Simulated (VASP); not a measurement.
Here is the system:

```
Mg2Si
1.0
    0.00000     3.15548     3.15548
    3.15548     0.00000     3.15548
    3.15548     3.15548     0.00000
Mg Si
2 1
Cartesian
  1.57774   1.57774   1.57774
  4.73321   4.73321   4.73321
  3.15548   0.00000   3.15548
```

The numbers are results of MS2 meta-GGA, VASP's PBE PAW potentials (set 64) (plane waves; VASP), not measurements. Numerical set-up: 520 eV cut-off, 7×7×7 Γ-centred mesh, tetrahedra with Blöchl corrections, potentials Mg Si.

Problem. What does the run give for the energy per atom (σ→0), band gap (over mesh and band path) with the smallest direct gap where there is one?

Solution. 
| Quantity | Value |
|---|---|
| band gap (over mesh and band path) | 0.46 eV |
| smallest direct gap (over mesh and band path) | 2.44 eV |
| energy per atom (σ→0) | -653.4 kJ/mol of atoms |

Total energies compare only between runs with the same potentials, cut-off and functional.

The compound is Mg2Si in the antifluorite structure. It was relaxed first.
